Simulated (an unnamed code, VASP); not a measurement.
# Cross-check of InSe (InSe monolayer) between VASP and the unnamed code

Wanted: the spread between two codes on one cell, functional and k mesh.

Main program and level: unnamed code; plane waves, with VASP 6.6.1 beside it; band structure at PBE with D3(BJ), spin-orbit coupling.

**1. Set-up**

The cell holds 4 atoms: 2 In and 2 Se. Its edges and angles: a = 3.876 Å, b = 3.876 Å, c = 22.000 Å, α = 90.0°, β = 90.0°, γ = 120.0°. Vacuum lies along c.

**2. The unnamed code: band structure, PBE with D3(BJ), spin-orbit coupling**

The unnamed code runs on its fully relativistic PAW (standard-fr) files.

The same path points are solved in both programs, so levels can be compared one by one.

input.yaml

```yaml
crystal:
  lattice:
    - [3.8762116301, 0.0, 0.0]
    - [-1.938105815, 3.3568977421, 0.0]
    - [0.0, 0.0, 22.0]
  atoms:
    - { symbol: In, position: [0.3333333333, 0.6666666667, 0.4368244425] }
    - { symbol: In, position: [0.3333333333, 0.6666666667, 0.5631755575] }
    - { symbol: Se, position: [0.6666666667, 0.3333333333, 0.3734420757] }
    - { symbol: Se, position: [0.6666666667, 0.3333333333, 0.6265579243] }
hamiltonian:
  xc: pbe
  pseudopotentials: { kind: paw_fr }
  dispersion: d3bj
magnetization:
  noncollinear: true
  spin_orbit: true
kpoints:
  mp_grid: { grid: [9, 9, 1] }
  band_path:
    path:
      - [0.0, 0.0, 0.0]
      - [0.03846, 0.0, 0.0]
      - [0.07692, 0.0, 0.0]
      - [0.15385, 0.0, 0.0]
      - [0.19231, 0.0, 0.0]
      - [0.26923, 0.0, 0.0]
      - [0.30769, 0.0, 0.0]
      - [0.34615, 0.0, 0.0]
      - [0.42308, 0.0, 0.0]
      - [0.46154, 0.0, 0.0]
      - [0.5, 0.0, 0.0]
      - [0.48718, 0.02564, 0.0]
      - [0.47436, 0.05128, 0.0]
      - [0.44872, 0.10256, 0.0]
      - [0.4359, 0.12821, 0.0]
      - [0.41026, 0.17949, 0.0]
      - [0.39744, 0.20513, 0.0]
      - [0.37179, 0.25641, 0.0]
      - [0.35897, 0.28205, 0.0]
      - [0.34615, 0.30769, 0.0]
      - [0.33333, 0.33333, 0.0]
      - [0.30769, 0.30769, 0.0]
      - [0.25641, 0.25641, 0.0]
      - [0.23077, 0.23077, 0.0]
      - [0.20513, 0.20513, 0.0]
      - [0.15385, 0.15385, 0.0]
      - [0.12821, 0.12821, 0.0]
      - [0.07692, 0.07692, 0.0]
      - [0.05128, 0.05128, 0.0]
      - [0.0, 0.0, 0.0]
    npoints: 1
scf:
  occupations: { method: gaussian, width: 0.03 }
  n_extra_bands: 16
efield:
  axis: 3
  dipole_correction: true
  ramp_width: 0.04
output:
  forces: true
  eigenvalues: true
  write_density: true
  write_potential: true
  elf: true
  volumetric_format: npy
```

The run is started by

```bash
$ dft run input.yaml --threads 2 --pin off --max-ram 4608MiB --backend cpu --events-out ev --progress --plain --runs-dir out
```

Numbers of over 12 decimals in the logs are rounded to 6 here.

The program printed:

```text
scf.n_extra_bands = 16 over 58 filled bands (N_el = 58.0): the run solves 74 bands
Engine: dft, aarch64-unknown-linux-gnu
Pseudopotentials: kind: paw_fr
Pseudopotential: In, paw_fr, valence charge 13, recommended cutoff 420 eV (normal), In.paw#standard-fr
Pseudopotential: Se, paw_fr, valence charge 16, recommended cutoff 420 eV (normal), Se.paw#standard-fr
Functional definition: PBE
  parameter kappa = 0.804
  parameter beta = 0.066725
  exchange = pbe_x(kappa = kappa, mu = beta*pi^2/3)
  correlation = pbe_c(beta = beta)
non-collinear run that drives no moment, with spin-orbit: no starting moment large enough to seed its density (crystal.atoms[].spin), no starting occupations that ask for one, no magnetisation constraint and no magnetic field, so the semilocal B_xc is pinned to zero
Crystal: 4 atoms, lattice volume = 286.265 Å³
Basis set: ecut = 420 eV, 5677 PW (Γ), exchange–correlation on 54×54×300 points (8 copies of the dense FFT grid, shifted against one another)
Bands: 74, of which v1, the nominal top of the filled ones, is band 58 counted from 1 (57 counted from 0)
Symmetry: 6 space group operations + 6 with time reversal
k-points: 12 of 81 (time reversal used)
Projection manifold: j_resolved (fully-relativistic pseudo-atomic orbitals)
Non-local potential: In, projectors of the file, l = 0: 2, l = 1: 4, l = 2: 4, l = 3: 4
Non-local potential: Se, projectors of the file, l = 0: 2, l = 1: 4, l = 2: 6, l = 3: 2
PAW form: soft (Blöchl's): semilocal exchange-correlation on the pseudo side does not see the compensation charge
PAW one-centre angular grid: In, 590 points (default); XC on 64 Gauss nodes
PAW one-centre angular grid: Se, 590 points (default); XC on 96 Gauss nodes
Initial density: superposition of atomic densities (neutral atoms: chi_scale 0, normalization atom)
Initial wavefunctions: pseudopotential atomic-orbital guess
Functional: x = pbe(κ = 0.804, μ = 0.219515), c = pbe(β = 0.066725)
SCF iter   1: F=—  HF=-22141.374009 eV  |F-HF|=—  |Δ(HF+E_count)|=         —  Δρ=1.92e-2  dr2=2.07e0  dr2_m=0.00e0 (ungated)  ethr=3.10e-3  |M|=0.00e0 ∫|m|=0.00e0 μB  |m|>n=0.0e0 m-floor=0.0e0 τ_xc=0.0e0  β_m=0.30  p=0.000 e·Å  D=1.10e-13 V/Å  ΔV_dip=-0.00 eV  dr2_dipole=1.52e-7  V_vac-E_F(+/−)=5.67/5.67 eV  ⟨swp⟩=9.3  Hψ=4983  notcnv=0  defer=25
efield: sawtooth ramp at fractional position 0.9800 (placed from the atoms, in the widest stretch of the axis that holds none; the zero of the levels goes with the place), width 0.0400; the density the first Hamiltonian is built on has a dipole p = 0.000 e·Å; the dipole correction subtracts the counter field D = 1.10e-13 V/Å, which shifts the + side's vacuum level by -0.00 eV against the − side's; the planar-averaged density in the ramp window peaks in size at 3.8e-6 e/Å³
preconditioner: auto → Resta (q_TF=auto, 2.091 Å⁻¹)  ε∞=1.9  [insulator: Δε(μ)=2.193 eV  Ē_g=14.356 eV  σ=0.030 eV  W_gap=1.00  n_scr=56 (ndim 8)  ℏωp=13.5 eV  f_vac=0.592  D(μ)=0.00/eV (n_scr^D=0)  ε∞_Penn≈1.9  vacuum switching on, ρ_ref=1.5e-2 e/Å³]
spin=Noncollinear: Resta preconditioning applied to the charge; magnetization (m_x, m_y, m_z) channels mix plain (no charge-response kernel on spin).
SCF iter   2: F=—  HF=-22140.967555 eV  |F-HF|=—  |Δ(HF+E_count)|=   4.06e-1  Δρ=1.16e-2  dr2=4.38e-1  dr2_m=0.00e0 (ungated)  ethr=3.10e-3  |M|=0.00e0 ∫|m|=0.00e0 μB  |m|>n=0.0e0 m-floor=0.0e0 τ_xc=0.0e0  β_m=0.39  p=0.000 e·Å  D=6.89e-5 V/Å  ΔV_dip=-0.00 eV  dr2_dipole=5.94e-7  V_vac-E_F(+/−)=5.62/5.62 eV  ⟨swp⟩=2.3  Hψ=1121  notcnv=0  defer=130
SCF iter   3: F=—  HF=-22140.898968 eV  |F-HF|=—  |Δ(HF+E_count)|=   6.86e-2  Δρ=6.33e-3  dr2=9.58e-2  dr2_m=0.00e0 (ungated)  ethr=7.56e-4  |M|=0.00e0 ∫|m|=0.00e0 μB  |m|>n=0.0e0 m-floor=0.0e0 τ_xc=0.0e0  β_m=0.49  p=-0.000 e·Å  D=-2.03e-4 V/Å  ΔV_dip=0.00 eV  dr2_dipole=3.00e-6  V_vac-E_F(+/−)=5.15/5.15 eV  ⟨swp⟩=2.0  Hψ=996  notcnv=0  defer=132
SCF iter   4: F=—  HF=-22140.896032 eV  |F-HF|=—  |Δ(HF+E_count)|=   2.94e-3  Δρ=1.82e-3  dr2=5.89e-3  dr2_m=0.00e0 (ungated)  ethr=1.65e-4  |M|=0.00e0 ∫|m|=0.00e0 μB  |m|>n=0.0e0 m-floor=0.0e0 τ_xc=0.0e0  β_m=0.61  p=0.001 e·Å  D=5.77e-4 V/Å  ΔV_dip=-0.01 eV  dr2_dipole=2.87e-5  V_vac-E_F(+/−)=4.93/4.94 eV  ⟨swp⟩=2.2  Hψ=1073  notcnv=0  defer=132
SCF iter   5: F=—  HF=-22140.897301 eV  |F-HF|=—  |Δ(HF+E_count)|=   1.27e-3  Δρ=3.40e-4  dr2=1.30e-3  dr2_m=0.00e0 (ungated)  ethr=1.01e-5  |M|=0.00e0 ∫|m|=0.00e0 μB  |m|>n=0.0e0 m-floor=0.0e0 τ_xc=0.0e0  β_m=0.57  p=-0.004 e·Å  D=-2.46e-3 V/Å  ΔV_dip=0.05 eV  dr2_dipole=5.25e-4  V_vac-E_F(+/−)=4.92/4.87 eV  ⟨swp⟩=2.2  Hψ=1236  notcnv=0  defer=132
SCF iter   6: F=—  HF=-22140.897401 eV  |F-HF|=—  |Δ(HF+E_count)|=   1.00e-4  Δρ=2.65e-4  dr2=1.44e-3  dr2_m=0.00e0 (ungated)  ethr=2.23e-6  |M|=0.00e0 ∫|m|=0.00e0 μB  |m|>n=0.0e0 m-floor=0.0e0 τ_xc=0.0e0  β_m=0.45  p=0.004 e·Å  D=2.74e-3 V/Å  ΔV_dip=-0.06 eV  dr2_dipole=6.42e-4  V_vac-E_F(+/−)=4.87/4.93 eV  ⟨swp⟩=2.0  Hψ=928  notcnv=0  defer=132
SCF iter   7: F=—  HF=-22140.897266 eV  |F-HF|=—  |Δ(HF+E_count)|=   1.35e-4  Δρ=1.22e-4  dr2=1.73e-4  dr2_m=0.00e0 (ungated)  ethr=2.23e-6  |M|=0.00e0 ∫|m|=0.00e0 μB  |m|>n=0.0e0 m-floor=0.0e0 τ_xc=0.0e0  β_m=0.64  p=0.001 e·Å  D=9.01e-4 V/Å  ΔV_dip=-0.02 eV  dr2_dipole=6.97e-5  V_vac-E_F(+/−)=4.89/4.91 eV  ⟨swp⟩=1.8  Hψ=789  notcnv=0  defer=132
SCF iter   8: F=—  HF=-22140.897276 eV  |F-HF|=—  |Δ(HF+E_count)|=   9.58e-6  Δρ=3.55e-5  dr2=9.20e-6  dr2_m=0.00e0 (ungated)  ethr=2.98e-7  |M|=0.00e0 ∫|m|=0.00e0 μB  |m|>n=0.0e0 m-floor=0.0e0 τ_xc=0.0e0  β_m=0.69  p=0.000 e·Å  D=1.81e-4 V/Å  ΔV_dip=-0.00 eV  dr2_dipole=3.10e-6  V_vac-E_F(+/−)=4.90/4.90 eV  ⟨swp⟩=2.0  Hψ=847  notcnv=0  defer=132
SCF iter   9: F=—  HF=-22140.897291 eV  |F-HF|=—  |Δ(HF+E_count)|=   1.55e-5  Δρ=4.83e-6  dr2=1.21e-7  dr2_m=0.00e0 (ungated)  ethr=1.59e-8  |M|=0.00e0 ∫|m|=0.00e0 μB  |m|>n=0.0e0 m-floor=0.0e0 τ_xc=0.0e0  β_m=0.78  p=0.000 e·Å  D=2.10e-5 V/Å  ΔV_dip=-0.00 eV  dr2_dipole=2.81e-8  V_vac-E_F(+/−)=4.90/4.90 eV  ⟨swp⟩=2.0  Hψ=1310  notcnv=0  defer=132
SCF iter  10: F=-22140.897292 eV  HF=-22140.897292 eV  |F-HF|=2.95e-9  |Δ(HF+E_count)|=   1.09e-7  Δρ=1.24e-6  dr2=1.02e-8  dr2_m=0.00e0 (ungated)  ethr=1.72e-10  |M|=0.00e0 ∫|m|=0.00e0 μB  |m|>n=0.0e0 m-floor=0.0e0 τ_xc=0.0e0  p=-0.000 e·Å  D=-1.34e-6 V/Å  ΔV_dip=0.00 eV  dr2_dipole=3.14e-11  V_vac-E_F(+/−)=4.90/4.90 eV  ⟨swp⟩=19.8  Hψ=7473  notcnv=0
SCF 1 converged in 10 iterations: F = -22140.897292 eV  dr2 = 1.02e-8
  greatest PAW one-centre occupation: 0.999 electrons in one spin orbital (limit 2), on the Se atom at site 3 (counted from 0), in its partial waves of l = 2
NSCF: frozen V_eff on 30 k-points
efield: sawtooth ramp at fractional position 0.9800 (kept from the solve that this one continues, or follows in the run), width 0.0400; the density the first Hamiltonian is built on has a dipole p = -0.000 e·Å; the dipole correction subtracts the counter field D = -1.34e-6 V/Å, which shifts the + side's vacuum level by +0.00 eV against the − side's; the planar-averaged density in the ramp window peaks in size at 3.4e-6 e/Å³
SCF converged after 10 iterations
Magnetization: |M| = 0.0000 μB,  M = (+0.0000, +0.0000, +0.0000) μB
Absolute magnetization: 0.0000 μB (∫|m|)
  site 0: m = (+0.0000, +0.0000, +0.0000) μB, |m| = 0.0000 μB  (R = 1.09 Å)
  site 1: m = (+0.0000, +0.0000, +0.0000) μB, |m| = 0.0000 μB  (R = 1.09 Å)
  site 2: m = (+0.0000, +0.0000, +0.0000) μB, |m| = 0.0000 μB  (R = 1.09 Å)
  site 3: m = (+0.0000, +0.0000, +0.0000) μB, |m| = 0.0000 μB  (R = 1.09 Å)
Free energy (F): -22140.897292 eV
Harris-Foulkes:  -22140.897292 eV  (|F-HF|=2.95e-9)
Internal energy: -22140.897292 eV  (E = F + TS)
E sigma→0 (E₀):  -22140.897292 eV
Fermi energy:    0.159247 eV
Dipole field:    D = -0.000008 V/Å  (p = -0.000012 e·Å, saw-weighted, corrected)
Work function:   Φ+ = 4.9005 eV   Φ− = 4.9003 eV
Levels:          The Fermi level and band energies are counted from a zero that moves with the ramp; work functions are not
--- Per-component energies (eV) ---
  E_band       = -1338.159919
  E_kinetic    = 724.012747
  E_local      = -42489.556073  (includes V_loc(G=0)·N_el)
  E_nonlocal   = -456.468210
  E_hartree    = 20724.451661
  E_xc         = -639.251341
  E_vxc        = -395.081923  (∫ρ·V_xc dr)
  E_paw        = -12137.908879  (= ΣΔE_a)
  E_vpaw       = -169.974232  (= ΣTr[D̂ρ^β])
  E_aug_tail   = -0.001152  (compensation charges beyond the density's cutoff)
  E_efield     = 0.000000  (sawtooth field / dipole correction)
  E_vefield    = 0.000000  (∫n·V_field dr)
  E_ewald      = 12134.773746
  E_disp       = -0.949790  (pairwise vdW)
  E_smearing   = -0.000000  (= −TS)
  E_closure    = -0.000000  (closes the sum)
  Σ components = -22140.897292   (vs F -22140.897292, Δ=0.00e0)
--- Forces (eV/Å), atoms counted from 1 ---
  atom   1  In    -0.00000000    -0.00000000    -0.14147195
  atom   2  In    -0.00000000     0.00000000     0.14146705
  atom   3  Se     0.00000000     0.00000000     0.13019395
  atom   4  Se     0.00000000    -0.00000000    -0.13018552
  max |Σ_I F_I| component: 3.53e-6 eV/Å
--- Band table (eV; the first three rows and the last of 12) ---
  k-point 0: bands = [... 54 lower, -0.8418, -0.8418, -0.7790, -0.7790, 1.0975, 1.0975, 2.4850, 2.4850, ... 12 higher]
  k-point 1: bands = [... 54 lower, -1.1231, -1.1231, -0.9990, -0.9990, 1.6146, 1.6146, 3.1184, 3.1184, ... 12 higher]
  k-point 2: bands = [... 54 lower, -1.4561, -1.4561, -1.1292, -1.1292, 2.0767, 2.0767, 2.4160, 2.4160, ... 12 higher]
  k-point 11: bands = [... 54 lower, -2.3072, -2.2469, -2.1443, -2.0510, 1.3593, 1.3901, 2.1169, 2.2439, ... 12 higher]
```

Wall time 3.2 min (2 threads of Arm Neoverse N1, shared host); peak memory 1.4 GiB; 6.4 min of CPU time.

In the SCF lines HF is the Harris–Foulkes energy and dr2 the Hartree energy of the density residual, in eV; the loop may stop once dr2 is under the threshold and the program's other checks hold. Hψ counts applications of the Hamiltonian.

(Part 1 of 2 ends here.)

[Lines on the potential files, build, host, timing and source positions are cut from VASP's logs without a mark.]

[Logs are printed without paths, hosts, clocks, repeated set-up lines and the standing remarks that a program may print on its own settings, such as how far it seeks lower states.]

[Hosts, paths, dates, database ids (printed as entryN), source tags and the programs' standing remarks are cut or masked in the printed files.]
